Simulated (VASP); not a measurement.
Input:

```
CELL_PARAMETERS angstrom
      2.48615     0.00000     0.00000
      0.00000     3.51595     0.00000
      0.00000     0.00000    24.92732
ATOMIC_POSITIONS crystal
  Ni 0.50000 0.50000 0.32546
  Ni 0.00000 0.00000 0.37533
  Ni 0.50000 0.50000 0.42520
  Ni 0.00000 0.00000 0.47507
  Ni 0.50000 0.50000 0.52493
  Ni 0.00000 0.00000 0.57480
  Ni 0.50000 0.50000 0.62467
  Ni 0.00000 0.00000 0.67454
```
Starting moments (μB, in the order of the record's atoms Ni Ni Ni Ni Ni Ni Ni Ni): 0.8 0.8 0.8 0.8 0.8 0.8 0.8 0.8.

Computed with PBE GGA, VASP's PBE PAW potentials (set 64) (plane waves; VASP). Settings: PREC = Normal, EDIFF = 1E-5, 400 eV cut-off, 11×8×1 Γ-centred mesh, first-order Methfessel-Paxton smearing of 0.10 eV, potentials Ni.

### Question
The ions are relaxed. Predict the relaxed structure.

### Answer

```
CELL_PARAMETERS angstrom
      2.48615     0.00000     0.00000
      0.00000     3.51595     0.00000
      0.00000     0.00000    24.92732
ATOMIC_POSITIONS crystal
  Ni 0.50000 0.50000 0.32951
  Ni 0.00000 0.00000 0.37402
  Ni 0.50000 0.50000 0.42517
  Ni 0.00000 0.00000 0.47561
  Ni 0.50000 0.50000 0.52439
  Ni 0.00000 0.00000 0.57483
  Ni 0.50000 0.50000 0.62598
  Ni 0.00000 0.00000 0.67049
``` The cell ends with 5.16 μB, on the sites 0.74 0.61 0.66 0.61 0.61 0.66 0.61 0.74 μB.

### Question
How much energy does the relaxation gain?

### Answer
The energy (σ→0) changes by -11.0 meV/atom, in 9 ionic steps.

| step | E(σ→0) (eV) | max force (eV/Å) | pressure (GPa) | volume (Å³) |
|---|---|---|---|---|
| 1 | -41.2241 | 0.653 | -2.11 | 217.89 |
| 2 | -41.2822 | 0.421 | -1.82 | 217.89 |
| 3 | -41.3068 | 0.119 | -1.36 | 217.89 |
| 4 | -41.3069 | 0.110 | -1.39 | 217.89 |
| 5 | -41.3092 | 0.062 | -1.32 | 217.89 |
| 6 | -41.3102 | 0.046 | -1.24 | 217.89 |
| 7 | -41.3108 | 0.041 | -1.20 | 217.89 |
| 8 | -41.3118 | 0.041 | -1.03 | 217.89 |
| 9 | -41.3121 | 0.007 | -0.94 | 217.89 |

The cell is a thin slab with vacuum, built from Ni (fcc): (110) face.
